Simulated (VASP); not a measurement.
Here is the system:

```yaml
crystal:
  lattice:
    - [0.00000, 3.13051, 3.13051]
    - [3.13051, 0.00000, 3.13051]
    - [3.13051, 3.13051, 0.00000]
  atoms:
    - { symbol: Mg, position: [0.25000, 0.25000, 0.25000] }
    - { symbol: Mg, position: [0.75000, 0.75000, 0.75000] }
    - { symbol: Si, position: [0.00000, 0.00000, 0.00000] }
```

These are AM05 GGA, VASP's PBE PAW potentials (set 64) (plane waves; VASP) values and carry that method's errors. Numerical set-up: 520 eV cut-off, 6×6×6 Γ-centred mesh, Gaussian smearing of 0.050 eV, potentials Mg Si.

**Question.** Give the stress tensor in GPa (positive for a compressed cell).

**Answer.** 
```
1.87  0.00  0.00
0.00  1.87  0.00
0.00  0.00  1.87
```
The pressure is its mean diagonal, 1.87 GPa.

The compound is Mg2Si in the antifluorite structure. This cell is one point of a volume scan, at 0.97 of the reference volume.
